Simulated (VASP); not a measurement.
OSZICAR of a VASP run on C32Si31:

File OSZICAR:
```
...
RMM:  25    -0.480317925595E+03   -0.54900E-04   -0.70908E-05   559   0.217E-02    0.531E-02
RMM:  26    -0.480317992095E+03   -0.66500E-04   -0.11573E-04   549   0.213E-02    0.374E-02
RMM:  27    -0.480318122347E+03   -0.13025E-03   -0.15309E-03   880   0.644E-02    0.323E-02
RMM:  28    -0.480318136714E+03   -0.14367E-04   -0.26092E-05   409   0.122E-02    0.246E-02
RMM:  29    -0.480318100740E+03    0.35974E-04   -0.12806E-04   588   0.204E-02    0.215E-02
RMM:  30    -0.480318073545E+03    0.27195E-04   -0.21571E-04   674   0.258E-02    0.146E-02
RMM:  31    -0.480318063802E+03    0.97434E-05   -0.99718E-05   587   0.179E-02
   1 F= -.48031806E+03 E0= -.48029538E+03  d E =-.480318E+03  mag=     2.0000
       N       E                     dE             d eps       ncg     rms          rms(c)
DAV:   1    -0.480907041589E+03   -0.58897E+00   -0.10195E+02   656   0.252E+01    0.332E+00
RMM:   2    -0.481057384672E+03   -0.15034E+00   -0.25741E+00   632   0.402E+00    0.196E+00
RMM:   3    -0.481057152770E+03    0.23190E-03   -0.41428E-01   638   0.157E+00    0.138E+00
RMM:   4    -0.481037203762E+03    0.19949E-01   -0.11417E-01   639   0.749E-01    0.609E-01
RMM:   5    -0.481038759358E+03   -0.15556E-02   -0.47294E-02   635   0.473E-01    0.288E-01
RMM:   6    -0.481039732133E+03   -0.97278E-03   -0.86402E-03   661   0.222E-01    0.201E-01
RMM:   7    -0.481040358134E+03   -0.62600E-03   -0.43277E-03   639   0.135E-01    0.110E-01
RMM:   8    -0.481040655422E+03   -0.29729E-03   -0.15226E-03   677   0.774E-02    0.679E-02
RMM:   9    -0.481040769814E+03   -0.11439E-03   -0.45662E-04   651   0.438E-02    0.556E-02
RMM:  10    -0.481040893736E+03   -0.12392E-03   -0.49894E-04   651   0.424E-02    0.318E-02
RMM:  11    -0.481040938106E+03   -0.44370E-04   -0.23630E-04   641   0.301E-02    0.150E-02
RMM:  12    -0.481040955183E+03   -0.17077E-04   -0.10178E-04   567   0.193E-02    0.755E-03
RMM:  13    -0.481040959114E+03   -0.39306E-05   -0.24602E-05   422   0.103E-02
   2 F= -.48104096E+03 E0= -.48102471E+03  d E =-.722895E+00  mag=     2.0000
       N       E                     dE             d eps       ncg     rms          rms(c)
DAV:   1    -0.481090995790E+03   -0.50041E-01   -0.45156E+00   688   0.536E+00    0.699E-01
RMM:   2    -0.481097056844E+03   -0.60611E-02   -0.11090E-01   632   0.828E-01    0.413E-01
RMM:   3    -0.481097134882E+03   -0.78038E-04   -0.19051E-02   638   0.333E-01    0.262E-01
RMM:   4    -0.481096411011E+03    0.72387E-03   -0.48653E-03   641   0.153E-01    0.138E-01
RMM:   5    -0.481096429104E+03   -0.18093E-04   -0.16849E-03   636   0.915E-02    0.649E-02
RMM:   6    -0.481096456908E+03   -0.27803E-04   -0.34455E-04   674   0.435E-02    0.362E-02
RMM:   7    -0.481096458812E+03   -0.19046E-05   -0.94726E-05   623   0.209E-02
   3 F= -.48109646E+03 E0= -.48108036E+03  d E =-.778395E+00  mag=     2.0000
       N       E                     dE             d eps       ncg     rms          rms(c)
DAV:   1    -0.481337387901E+03   -0.24093E+00   -0.42905E+01   660   0.158E+01    0.189E+00
RMM:   2    -0.481364109923E+03   -0.26722E-01   -0.61593E-01   632   0.188E+00    0.995E-01
RMM:   3    -0.481365275014E+03   -0.11651E-02   -0.97856E-02   638   0.726E-01    0.620E-01
RMM:   4    -0.481363916031E+03    0.13590E-02   -0.33635E-02   640   0.370E-01    0.235E-01
RMM:   5    -0.481364670936E+03   -0.75491E-03   -0.68722E-03   676   0.180E-01    0.135E-01
RMM:   6    -0.481364732926E+03   -0.61990E-04   -0.12548E-03   655   0.811E-02    0.864E-02
RMM:   7    -0.481364737015E+03   -0.40894E-05   -0.37543E-04   638   0.422E-02    0.327E-02
RMM:   8    -0.481364755920E+03   -0.18905E-04   -0.10090E-04   601   0.221E-02    0.152E-02
RMM:   9    -0.481364757593E+03   -0.16736E-05   -0.21798E-05   407   0.104E-02
   4 F= -.48136476E+03 E0= -.48135221E+03  d E =-.268299E+00  mag=     2.0000
       N       E                     dE             d eps       ncg     rms          rms(c)
DAV:   1    -0.481382667011E+03   -0.17911E-01   -0.58487E+00   656   0.583E+00    0.702E-01
RMM:   2    -0.481386149201E+03   -0.34822E-02   -0.81199E-02   632   0.686E-01    0.364E-01
RMM:   3    -0.481386405120E+03   -0.25592E-03   -0.13658E-02   640   0.270E-01    0.230E-01
RMM:   4    -0.481386299175E+03    0.10595E-03   -0.42936E-03   639   0.135E-01    0.101E-01
RMM:   5    -0.481386403067E+03   -0.10389E-03   -0.95373E-04   684   0.662E-02    0.599E-02
RMM:   6    -0.481386411060E+03   -0.79927E-05   -0.17007E-04   631   0.298E-02    0.336E-02
RMM:   7    -0.481386414286E+03   -0.32258E-05   -0.46139E-05   481   0.157E-02
   5 F= -.48138641E+03 E0= -.48137539E+03  d E =-.289955E+00  mag=     2.0000
       N       E                     dE             d eps       ncg     rms          rms(c)
DAV:   1    -0.481485260235E+03   -0.98849E-01   -0.31678E+01   644   0.137E+01    0.151E+00
RMM:   2    -0.481513118070E+03   -0.27858E-01   -0.48252E-01   632   0.175E+00    0.754E-01
RMM:   3    -0.481510314952E+03    0.28031E-02   -0.75233E-02   634   0.684E-01    0.414E-01
RMM:   4    -0.481512936604E+03   -0.26217E-02   -0.22795E-02   642   0.341E-01    0.192E-01
RMM:   5    -0.481513540937E+03   -0.60433E-03   -0.43768E-03   698   0.144E-01    0.115E-01
RMM:   6    -0.481513592607E+03   -0.51670E-04   -0.75474E-04   650   0.621E-02    0.573E-02
RMM:   7    -0.481513623592E+03   -0.30985E-04   -0.23340E-04   642   0.343E-02    0.141E-02
RMM:   8    -0.481513625155E+03   -0.15629E-05   -0.46468E-05   479   0.161E-02
   6 F= -.48151363E+03 E0= -.48150175E+03  d E =-.127211E+00  mag=     2.0000
       N       E                     dE             d eps       ncg     rms          rms(c)
DAV:   1    -0.481513694951E+03   -0.71360E-04   -0.22777E-02   760   0.367E-01    0.423E-02
RMM:   2    -0.481513718281E+03   -0.23330E-04   -0.35843E-04   632   0.477E-02    0.208E-02
RMM:   3    -0.481513718190E+03    0.91000E-07   -0.59036E-05   536   0.190E-02    0.125E-02
RMM:   4    -0.481513720156E+03   -0.19657E-05   -0.15857E-05   392   0.921E-03
   7 F= -.48151372E+03 E0= -.48150182E+03  d E =-.127306E+00  mag=     2.0000
       N       E                     dE             d eps       ncg     rms          rms(c)
DAV:   1    -0.481547049369E+03   -0.33331E-01   -0.85203E+00   632   0.748E+00    0.814E-01
RMM:   2    -0.481552584336E+03   -0.55350E-02   -0.13245E-01   632   0.924E-01    0.426E-01
RMM:   3    -0.481552055625E+03    0.52871E-03   -0.23141E-02   637   0.368E-01    0.261E-01
RMM:   4    -0.481551950854E+03    0.10477E-03   -0.65424E-03   645   0.179E-01    0.108E-01
RMM:   5    -0.481552074266E+03   -0.12341E-03   -0.14784E-03   684   0.843E-02    0.619E-02
RMM:   6    -0.481552097296E+03   -0.23030E-04   -0.29091E-04   650   0.391E-02    0.357E-02
RMM:   7    -0.481552100498E+03   -0.32022E-05   -0.68436E-05   575   0.197E-02
   8 F= -.48155210E+03 E0= -.48153836E+03  d E =-.383803E-01  mag=     2.0000
       N       E                     dE             d eps       ncg     rms          rms(c)
DAV:   1    -0.481552202599E+03   -0.10530E-03   -0.26056E-02   752   0.413E-01    0.454E-02
RMM:   2    -0.481552222906E+03   -0.20307E-04   -0.42450E-04   632   0.521E-02    0.228E-02
RMM:   3    -0.481552222513E+03    0.39224E-06   -0.80335E-05   608   0.213E-02    0.135E-02
RMM:   4    -0.481552223720E+03   -0.12069E-05   -0.20521E-05   395   0.103E-02
   9 F= -.48155222E+03 E0= -.48153840E+03  d E =-.385036E-01  mag=     2.0000
       N       E                     dE             d eps       ncg     rms          rms(c)
DAV:   1    -0.481559856323E+03   -0.76338E-02   -0.23546E+00   640   0.399E+00    0.422E-01
RMM:   2    -0.481561943211E+03   -0.20869E-02   -0.44196E-02   632   0.538E-01    0.207E-01
RMM:   3    -0.481561519891E+03    0.42332E-03   -0.71802E-03   634   0.209E-01    0.104E-01
RMM:   4    -0.481561600162E+03   -0.80271E-04   -0.19843E-03   644   0.101E-01    0.600E-02
RMM:   5    -0.481561664135E+03   -0.63972E-04   -0.38923E-04   686   0.448E-02    0.345E-02
RMM:   6    -0.481561667770E+03   -0.36355E-05   -0.72062E-05   583   0.199E-02
  10 F= -.48156167E+03 E0= -.48154813E+03  d E =-.944405E-02  mag=     2.0000
       N       E                     dE             d eps       ncg     rms          rms(c)
DAV:   1    -0.481561873525E+03   -0.20939E-03   -0.43424E-02   728   0.542E-01    0.574E-02
RMM:   2    -0.481561913205E+03   -0.39680E-04   -0.80475E-04   632   0.727E-02    0.282E-02
RMM:   3    -0.481561904473E+03    0.87325E-05   -0.12139E-04   633   0.277E-02    0.148E-02
RMM:   4    -0.481561904754E+03   -0.28095E-06   -0.33001E-05   435   0.133E-02
  11 F= -.48156190E+03 E0= -.48154832E+03  d E =-.968103E-02  mag=     2.0000
       N       E                     dE             d eps       ncg     rms          rms(c)
DAV:   1    -0.481563151333E+03   -0.12469E-02   -0.33915E-01   648   0.155E+00    0.166E-01
RMM:   2    -0.481563194680E+03   -0.43347E-04   -0.56388E-03   632   0.189E-01    0.761E-02
RMM:   3    -0.481563118459E+03    0.76221E-04   -0.11514E-03   632   0.788E-02    0.348E-02
RMM:   4    -0.481563133671E+03   -0.15211E-04   -0.25175E-04   647   0.360E-02    0.209E-02
RMM:   5    -0.481563136723E+03   -0.30526E-05   -0.47208E-05   516   0.168E-02
  12 F= -.48156314E+03 E0= -.48154999E+03  d E =-.123197E-02  mag=     2.0000
       N       E                     dE             d eps       ncg     rms          rms(c)
DAV:   1    -0.481563301314E+03   -0.16764E-03   -0.22380E-02   696   0.400E-01    0.413E-02
RMM:   2    -0.481563301931E+03   -0.61753E-06   -0.34794E-04   632   0.472E-02    0.184E-02
RMM:   3    -0.481563295599E+03    0.63319E-05   -0.69345E-05   624   0.193E-02    0.798E-03
RMM:   4    -0.481563296214E+03   -0.61502E-06   -0.13544E-05   382   0.858E-03
  13 F= -.48156330E+03 E0= -.48155004E+03  d E =-.139146E-02  mag=     2.0000
```

Which electronic solver shows in the log?

Both blocked Davidson (DAV) and RMM-DIIS (RMM): from the second ionic step on, each opens with one Davidson step and goes on with RMM-DIIS. This is the pattern of ALGO = Fast, which the INCAR had.

How was spin treated?

Collinear spin (ISPIN = 2): the summary line carries one mag value, 2.00 μB in the cell.

Can the final energy be trusted as converged?

Self-consistency was reached. It stopped with EDIFF = 1E-5, NELM = 100, NSW = 60 and EDIFFG = -0.03 after 13 ionic steps (PBE GGA, plane waves, VASP's PBE PAW potentials (set 64)).  The cell is charged, with a uniform compensating background. The supercell is sampled at Γ alone, which is coarse: total energies, pressure and levels can be off, energies of defects by several tenths of an eV.

The cell is a supercell with a defect, built from SiC (zinc blende): vac_Si, charge +2. The total moment is imposed (NUPDOWN), so this need not be the lowest spin state.
